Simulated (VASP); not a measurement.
Mg3Sb2 (a-la2o3) relaxed at rising pressure, in one space group throughout; other phases were not tried. The pressures are those reached. Calculation: PBEsol GGA, VASP's PBE PAW potentials (set 64) (plane waves; VASP).

```tsv
P (GPa)	V (Å³/atom)	k-mesh
-0.02	25.833	6×6×3
4.95	23.594	8×8×5
9.98	22.044	6×6×3
20.01	19.969	9×9×5
30.03	18.541	9×9×5
```

A change of mesh leaves a small step in the series.

Fit an equation of state and predict the volume at 45.04 GPa.

Least squares on the third-order Birch-Murnaghan form, P = (3B0/2)(y⁷ − y⁵)[1 + (3/4)(B′ − 4)(y² − 1)] with y = (V0/V)^(1/3), gives V0 = 25.816 Å³/atom, B0 = 46 GPa and B′ = 4.1, and so 17.034 Å³/atom. The run gave 17.024 Å³/atom, -0.1 % from the fit.

Pressures at which the relaxation failed are left out.

The compound is Mg3Sb2 in the a-la2o3 structure.
